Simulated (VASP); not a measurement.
```
Mg
1.0
    1.60520    -2.83589     0.00000
    1.60520     2.83589     0.00000
    0.00000     0.00000     5.21582
Mg
2
Cartesian
  1.60520   0.94530   1.30395
  1.60520  -0.94530   3.91186
```

All values below come from PBE GGA, VASP's PBE PAW potentials (set 64) (plane waves; VASP). Run with 480 eV cut-off, 12×12×8 Γ-centred mesh, first-order Methfessel-Paxton smearing of 0.10 eV, potentials Mg.

Problem. Give the stress tensor in GPa (positive for a compressed cell).

Solution. 
```
-0.79   0.00   0.00
 0.00  -1.44   0.00
 0.00   0.00  -1.67
```
The pressure is its mean diagonal, -1.30 GPa.

The compound is Mg in the hcp structure. This cell was strained or had an atom moved on purpose.
